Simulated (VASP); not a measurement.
# Zn3CdSe4 (Amm2) in VASP: single point with PBEsol

Aim: the single point of Zn3CdSe4 with PBEsol.

All numbers are computed with VASP 6.6.1; they aren't measurements. Logs are shortened: lines on timing, memory, paths and dates and some standing lists are left out, and cuts for length are marked.

## (1) The cell of the first run

It takes space group Amm2 (No. 38, orthorhombic). Conventional cell: a = 4.080 Å, b = 8.160 Å, c = 11.540 Å, α = 90.00°, β = 90.00°, γ = 90.00°. Within 3.2 Å of Zn (site symmetry m) lie 4 Se at 2.43 to 2.49 Å. Within 3.3 Å of Zn (site symmetry mm2) lie 4 Se at 2.47 to 2.50 Å. Cd (site symmetry mm2) has 4 Se at 2.59 to 2.60 Å within 3.4 Å. Within 3.2 Å of Se (site symmetry mm2) lie 2 Zn at 2.43 Å and 2 Cd at 2.59 Å. Within 3.3 Å of Se (site symmetry mm2) lie 4 Zn at 2.49 to 2.50 Å. Within 3.3 Å of Se (site symmetry m) lie 3 Zn at 2.46 to 2.47 Å and 1 Cd at 2.60 Å.

## (2) Single point, PBEsol

File INCAR:

```
SYSTEM = Zn3CdSe4
PREC = Accurate ; ENCUT = 520
EDIFF = 1E-6 ; ISMEAR = 0
SIGMA = 0.01 ; LREAL = Auto
LASPH = .True. ; NELM = 100
ALGO = Normal ; ISIF = 2
LWAVE = .False. ; LCHARG = .False.
GGA = PS ; NBANDS = 86
```

File KPOINTS:

```
Automatic mesh
0
Gamma
  3 3 3
  0 0 0
```

File POSCAR:

```
Zn3CdSe4
1.0
    0.0000000000      5.7702000000      5.7702000000
    5.7702000000      0.0000000000      5.7702000000
    5.7702000000      5.7702000000      0.0000000000
Zn Cd Se
6 2 8
Direct
   -0.0001665739     -0.0001665739     -0.0013016466
   -0.0001665739     -0.0001665739      0.5016347945
   -0.0007435253      0.4992564747      0.5007435253
    0.4992564747     -0.0007435253      0.5007435253
    0.4998334261      0.4998334261     -0.0013016466
    0.4998334261      0.4998334261      0.5016347945
    0.0016634147      0.5016634147     -0.0016634147
    0.5016634147      0.0016634147     -0.0016634147
    0.1132805034      0.1132805034      0.1367194966
    0.1247077988      0.1247077988      0.6252922012
    0.1307124781      0.6307124781      0.1306571232
    0.1307124781      0.6307124781      0.6079179207
    0.6307124781      0.1307124781      0.1306571232
    0.6307124781      0.1307124781      0.6079179207
    0.6132805034      0.6132805034      0.1367194966
    0.6247077988      0.6247077988      0.6252922012
```

Potentials or basis: VASP PAW PBE potentials, release 64 (Zn, Cd, Se).

Started as:

```sh
> cat potpaw_PBE.64/Zn/POTCAR potpaw_PBE.64/Cd/POTCAR potpaw_PBE.64/Se/POTCAR > POTCAR
> mpirun -np 1 vasp_std > vasp.out
```

OUTCAR:

```text
SYSTEM = Zn3CdSe4
   PREC = Accurate
   ENCUT = 520
   EDIFF = 1E-6
   ISMEAR = 0
   LREAL = Auto
   LASPH = .True.
   NELM = 100
   ISIF = 2
   GGA = PS

 ion  position               nearest neighbor table
   1  1.000  1.000  0.999-   9 2.43  11 2.46  13 2.46  10 2.49
   2  1.000  1.000  0.502-   9 2.43  12 2.46  14 2.46  10 2.49
   3  0.999  0.499  0.501-  11 2.47  12 2.47  10 2.50  16 2.50
   4  0.499  0.999  0.501-  13 2.47  14 2.47  10 2.50  16 2.50
   5  0.500  0.500  0.999-  15 2.43  13 2.46  11 2.46  16 2.49
   6  0.500  0.500  0.502-  15 2.43  14 2.46  12 2.46  16 2.49
[... 8 lines left out ...]
  15  0.613  0.613  0.137-   5 2.43   6 2.43   7 2.59   8 2.59
  16  0.625  0.625  0.625-   6 2.49   5 2.49   3 2.50   4 2.50

  LATTYP: Found a face centered cubic cell.
 ALAT       =    11.5404000000

  Lattice vectors:

 A1 = (   0.0000000000,   5.7702000000,   5.7702000000)
 A2 = (   5.7702000000,   0.0000000000,   5.7702000000)
 A3 = (   5.7702000000,   5.7702000000,   0.0000000000)

Analysis of symmetry for initial positions (statically):
=====================================================================
 Subroutine PRICEL returns following result:

  LATTYP: Found a base centered orthorhombic cell.
 ALAT       =     8.1602950976
 B/A-ratio  =     1.4142135624
 C/A-ratio  =     0.5000000000

  Lattice vectors:

 A1 = (  -2.8851000000,  -2.8851000000,  -5.7702000000)
 A2 = (  -2.8851000000,  -2.8851000000,   5.7702000000)
 A3 = (  -2.8851000000,   2.8851000000,   0.0000000000)

   2 primitive cells build up your supercell.

 Routine SETGRP: Setting up the symmetry group for a
 face centered cubic supercell.

 Subroutine GETGRP returns: Found  4 space group operations
 (whereof  2 operations were pure point group operations)
 out of a pool of 48 trial point group operations.

The static configuration has the point symmetry C_1h.
 The point group associated with its full space group is C_2v.

Analysis of symmetry for dynamics (positions and initial velocities):
=====================================================================
 Subroutine PRICEL returns following result:

  LATTYP: Found a base centered orthorhombic cell.
 ALAT       =     8.1602950976
 B/A-ratio  =     1.4142135624
 C/A-ratio  =     0.5000000000

  Lattice vectors:

 A1 = (  -2.8851000000,  -2.8851000000,  -5.7702000000)
 A2 = (  -2.8851000000,  -2.8851000000,   5.7702000000)
 A3 = (  -2.8851000000,   2.8851000000,   0.0000000000)

   2 primitive cells build up your supercell.

 Routine SETGRP: Setting up the symmetry group for a
 face centered cubic supercell.

 Subroutine GETGRP returns: Found  4 space group operations
 (whereof  2 operations were pure point group operations)
 out of a pool of 48 trial point group operations.

The dynamic configuration has the point symmetry C_1h.
 The point group associated with its full space group is C_2v.

 Subroutine INISYM returns: Found  4 space group operations
 (whereof  2 operations are pure point group operations),
 and found     2 'primitive' translations

----------------------------------------------------------------------------------------

                                     Primitive cell

  volume of cell :     192.1200

  direct lattice vectors                    reciprocal lattice vectors
    -2.885100000 -2.885100000 -5.770200000    -0.086652109 -0.086652109 -0.086652109
    -2.885100000 -2.885100000  5.770200000    -0.086652109 -0.086652109  0.086652109
    -2.885100000  2.885100000  0.000000000    -0.173304218  0.173304218  0.000000000

  length of vectors
     7.067022857  7.067022857  4.080147549     0.150085856  0.150085856  0.245089176

  position of ions in fractional coordinates (direct lattice)
     0.001634794  0.001301647  0.000000000
     0.498698353  0.498365206  0.000000000
     0.000743525  0.499256475  0.500000000
     0.498336585  0.001663415  0.500000000
     0.636719497  0.863280503  0.000000000
     0.125292201  0.374707799  0.000000000
     0.107917921  0.869342877  0.500000000
     0.630657123  0.392082079  0.500000000

  ion indices of the primitive-cell ions
   primitive index   ion index
                 1           1
                 2           2
                 3           3
                 4           7
                 5           9
                 6          10
                 7          11
                 8          12

----------------------------------------------------------------------------------------

 KPOINTS: Automatic mesh

Automatic generation of k-mesh.
 Grid dimensions read from file:
 generate k-points for:    3    3    3

 Generating k-lattice:

  Cartesian coordinates                     Fractional coordinates (reciprocal lattice)
    -0.028884036  0.028884036  0.028884036     0.333333333  0.000000000  0.000000000
     0.028884036 -0.028884036  0.028884036     0.000000000  0.333333333  0.000000000
     0.028884036  0.028884036 -0.028884036     0.000000000  0.000000000  0.333333333

  Length of vectors
     0.050028619  0.050028619  0.050028619

  Shift w.r.t. Gamma in fractional coordinates (k-lattice)
     0.000000000  0.000000000  0.000000000

 Subroutine IBZKPT returns following result:
 ===========================================

 Found      8 irreducible k-points:

 Following reciprocal coordinates:
            Coordinates               Weight
  0.000000  0.000000  0.000000      1.000000
  0.333333  0.000000  0.000000      4.000000
  0.000000  0.000000  0.333333      4.000000
  0.333333  0.333333  0.000000      2.000000
  0.000000  0.333333  0.333333      4.000000
 -0.333333  0.333333  0.000000      2.000000
  0.000000 -0.333333  0.333333      8.000000
  0.333333  0.333333 -0.333333      2.000000
   k-points           NKPTS =      8   k-points in BZ     NKDIM =      8   number of bands    NBANDS=     86
   number of dos      NEDOS =    301   number of ions     NIONS =     16
   total plane-waves  NPLWV = 262144
   dimension x,y,z NGX =    64 NGY =   64 NGZ =   64
   dimension x,y,z NGXF=   128 NGYF=  128 NGZF=  128
   ions per type =               6   2   8
   NGX,Y,Z   is equivalent  to a cutoff of  13.04, 13.04, 13.04 a.u.
   NGXF,Y,Z  is equivalent  to a cutoff of  26.08, 26.08, 26.08 a.u.
 SYSTEM =  Zn3CdSe4
   PREC   = accura    normal or accurate (medium, high low for compatibility)
   ISTART =      0    job   : 0-new  1-cont  2-samecut
   ICHARG =      2    charge: 1-file 2-atom 10-const
   ISPIN  =      1    spin polarized calculation?
   LNONCOLLINEAR =      F non collinear calculations
   LSORBIT =      F    spin-orbit coupling
   LASPH  =      T    aspherical Exc in radial PAW
   ENCUT  =  520.0 eV  38.22 Ry    6.18 a.u.  15.17 15.17 15.17*2*pi/ulx,y,z
   NELM   =    100;   NELMIN=  2; NELMDL= -5     # of ELM steps
   EDIFF  = 0.1E-05   stopping-criterion for ELM
   LREAL  =      T    real-space projection
   EDIFFG = 0.1E-04   stopping-criterion for IOM
   NSW    =      0    number of steps for IOM
   IBRION =     -1    ionic relax: 0-MD 1-quasi-New 2-CG
   NFREE  =      0    steps in history (QN), initial steepest desc. (CG)
   ISIF   =      2    stress and relaxation
   ISYM   =      2    0-nonsym 1-usesym 2-fastsym
   POTIM  = 0.5000    time-step for ionic-motion
   TEBEG  =    0.0;   TEEND  =   0.0 temperature during run
   PSTRESS=    0.0 pullay stress
   NELECT =     144.0000    total number of electrons
   NUPDOWN=      -1.0000    fix difference up-down
   EMIN   =  10.00;   EMAX   =-10.00  energy-range for DOS
   EFERMI =   0.00;   METHOD = LEGACY
   ISMEAR =     0;   SIGMA  =   0.01  broadening in eV -4-tet -1-fermi 0-gaus
   EFERMI_NEDOS =   21; number of points for ismear=-14 and -15
   IALGO  =     38    algorithm
   IMIX   =      4    mixing-type and parameters
     AMIX     =   0.40;   BMIX     =  1.00
     AMIX_MAG =   1.60;   BMIX_MAG =  1.00
  volume/ion in A,a.u.               =      24.02       162.06
  Fermi-wavevector in a.u.,A,eV,Ry     =   1.180306  2.230456 18.954595  1.393123
  Thomas-Fermi vector in A             =   2.316601
   LORBIT       =      0    0 simple, 1 ext, 2 COOP (PROOUT), +10 PAW based schemes
   GGA     = PS    functional components
   LHFCALC =     F    Hartree Fock is set to
   AEXX    =    0.0000 exact exchange contribution
   IVDW    =     0    specifies the selected vdW correction
   LEPSILON=     F    determine dielectric tensor
   LRPA    =     F    only Hartree local field effects (RPA)
 non-spin polarized calculation
 Gauss-broadening in eV      SIGMA  =   0.01
  energy-cutoff  :      520.00
  volume of cell :      384.24
 maximum number of plane-waves:     10417
 NGX is ok and might be reduce to    64
   NGX = 31   NGY = 31   NGZ = 31

 number of electron     144.0000064 magnetization

 Free energy of the ion-electron system (eV)
  ---------------------------------------------------
  ext. energy  EPLUGINS =         0.00000000
  ---------------------------------------------------
  free energy    TOTEN  =       -52.67604790 eV

  energy without entropy =      -52.67604790  energy(sigma->0) =      -52.67604790

 E-fermi :   1.4800     XC(G=0):  -9.4250

 val. band max:        1.3864188533   @ k =   0.0000   0.0000   0.0000
 cond. band min:       2.2324392090   @ k =   0.0000   0.0000   0.0000
 fundamental gap:      0.8460203557
 Fermi energy:         1.4800316382

 k-point     1 :       0.0000    0.0000    0.0000
  band No.  band energies     occupation
      1     -11.7968      2.00000
      2     -11.1246      2.00000
      3     -11.1200      2.00000
      4     -11.0959      2.00000
      5     -11.0709      2.00000
      6     -10.8761      2.00000
[... 76 lines left out ...]
     83       4.9123      0.00000
     84       7.0176      0.00000

 k-point     2 :       0.3333    0.0000    0.0000
  band No.  band energies     occupation
      1     -11.6434      2.00000
      2     -11.3059      2.00000
      3     -11.0673      2.00000
      4     -11.0542      2.00000
      5     -11.0353      2.00000
      6     -10.9434      2.00000
[... 511 lines left out ...]
     83       6.2187      0.00000
     84       6.2793      0.00000

 k-point     8 :       0.3333    0.3333   -0.3333
  band No.  band energies     occupation
      1     -11.4539      2.00000
      2     -11.3633      2.00000
      3     -11.1940      2.00000
      4     -11.0702      2.00000
      5     -11.0666      2.00000
      6     -10.9347      2.00000
[... 76 lines left out ...]
     83       6.2221      0.00000
     84       6.3080      0.00000
 [bands above 84 left out]

------------------------ aborting loop because EDIFF is reached ----------------------------------------

  FORCE on cell =-STRESS in cart. coord.  units (eV):
  Direction    XX          YY          ZZ          XY          YZ          ZX
  --------------------------------------------------------------------------------------
  -------------------------------------------------------------------------------------
  Total       -1.0931006     -1.0931006     -0.8276599      0.2456021      0.0000000     -0.0000000
  in kB       -4.5579350     -4.5579350     -3.4511186      1.0240948      0.0000000     -0.0000000
  external PRESSURE =      -4.1889962 kB  Pullay stress =       0.0000000 kB

 VOLUME and BASIS-vectors are now :
 -----------------------------------------------------------------------------
  energy-cutoff  :      520.00
  volume of cell :      384.24
      direct lattice vectors                 reciprocal lattice vectors
     0.000000000  5.770200000  5.770200000    -0.086652109  0.086652109  0.086652109
     5.770200000  0.000000000  5.770200000     0.086652109 -0.086652109  0.086652109
     5.770200000  5.770200000  0.000000000     0.086652109  0.086652109 -0.086652109

 POSITION                                       TOTAL-FORCE (eV/Angst)
 -----------------------------------------------------------------------------------
     11.53193     11.53193     11.53848        -0.002462     -0.002462     -0.000707
      8.66377      8.66377     11.53848         0.002462      0.002462     -0.000707
      5.77020      8.65530      8.64672         0.000000      0.000000     -0.005563
      8.65530      5.77020      8.64672         0.000000      0.000000     -0.005563
      8.64683      8.64683      5.76828        -0.002462     -0.002462     -0.000707
      5.77867      5.77867      5.76828         0.002462      0.002462     -0.000707
[... 8 lines left out ...]
      4.32765      4.32765      7.07750         0.000000      0.000000     -0.028231
      7.21275      7.21275      7.20938         0.000000      0.000000      0.006698
 -----------------------------------------------------------------------------------
    total drift:                               -0.000002     -0.000002      0.028759

  FREE ENERGIE OF THE ION-ELECTRON SYSTEM (eV)
  ---------------------------------------------------
  free  energy   TOTEN  =       -52.6760479047 eV

  energy  without entropy=      -52.6760479047  energy(sigma->0) =      -52.67604790
```

Run time: 18 min. Hardware: 1 thread of AMD EPYC 7R13 (Zen 3), shared host; peak memory 0.61 GiB.

Results:

```yaml
Free_energy: -52.6760 eV
Pressure: -0.4 GPa
Largest_force: 0.028 eV/Å
Band_gap_on_the_k_mesh: 0.85 eV
```

Forces in eV/Å, atoms in the order of the input:
```
Zn  -0.002 -0.002 -0.001
Zn   0.002  0.002 -0.001
Zn   0.000  0.000 -0.006
Zn   0.000  0.000 -0.006
Zn  -0.002 -0.002 -0.001
Zn   0.002  0.002 -0.001
Cd   0.000  0.000  0.007
Cd   0.000  0.000  0.007
Se   0.000  0.000 -0.028
Se   0.000  0.000  0.007
Se   0.014  0.014  0.011
Se  -0.014 -0.014  0.011
Se   0.014  0.014  0.011
Se  -0.014 -0.014  0.011
Se   0.000  0.000 -0.028
Se   0.000  0.000  0.007
```

Levels at points of the mesh, in eV from the valence-band top:
| k point | band 70 | band 71 | band 72 | band 73 | band 74 | band 75 |
| --- | --- | --- | --- | --- | --- | --- |
| (0.00, 0.00, 0.00) | -0.07 | -0.06 | 0.00 | 0.85 | 2.22 | 2.29 |

Caveat: the PAW data sets were made with another functional, which shifts forces and pressure a little.
